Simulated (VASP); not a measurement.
Method: vdW-DF-cx, VASP's PBE PAW potentials (set 64) (plane waves; VASP).

VASP input:

INCAR:
```
# general
SYSTEM   = PbI2
PREC     = Accurate
ENCUT    = 520
LREAL    = .FALSE.
LASPH    = .TRUE.

# electronic loop
EDIFF    = 1E-7
NELM     = 100
ALGO     = Normal
LMAXMIX  = 4

# smearing
ISMEAR   = 0
SIGMA    = 0.05

# functional
GGA      = CX
LUSE_VDW = .TRUE.
AGGAC    = 0.0

# ions
IBRION   = 2
NSW      = 30
ISIF     = 4
EDIFFG   = -0.01

# output
LWAVE    = .FALSE.
LCHARG   = .FALSE.
```

**POSCAR**
```
PbI2
1
    2.2435077630    -3.8858695870     0.0000000000
    2.2435077630     3.8858695870     0.0000000000
    0.0000000000     0.0000000000     6.9544938662
Pb I
1 2
Direct
  0.0000000000   0.0000000000   0.0000000000
  0.3333330000   0.6666670000   0.2690271980
  0.6666670000   0.3333330000   0.7309728020
```

**KPOINTS**
```
Automatic
0
gamma
 6 6 3
0 0 0
```

POTCAR, in this order: Pb_d I (PBE.64 set). Program: vasp_std.

Task: Predict the energy per atom (σ→0).

Result: 
| Property | Result |
|---|---|
| energy per atom (σ→0) | -0.544 eV/atom |

**OSZICAR**
```
...
DAV:   2    -0.163374540402E+01    0.12829E-02   -0.59705E-03   712   0.746E-01    0.149E-01
DAV:   3    -0.163301921190E+01    0.72619E-03   -0.97710E-04   758   0.326E-01    0.655E-02
DAV:   4    -0.163293182660E+01    0.87385E-04   -0.21530E-04   840   0.183E-01    0.148E-02
DAV:   5    -0.163293399304E+01   -0.21664E-05   -0.25525E-05   910   0.443E-02    0.825E-03
DAV:   6    -0.163293483607E+01   -0.84303E-06   -0.12739E-06   630   0.101E-02    0.306E-03
DAV:   7    -0.163293521245E+01   -0.37638E-06   -0.41944E-07   562   0.442E-03    0.108E-03
DAV:   8    -0.163293523110E+01   -0.18644E-07   -0.34816E-08   362   0.196E-03
   6 F= -.16329352E+01 E0= -.16329352E+01  d E =-.205530E-03
```

The compound is PbI2 in the 1T layered structure. This cell is one point of a volume scan, at 0.97 of the reference volume. Symmetry was kept, so distortions that lower it aren't found.
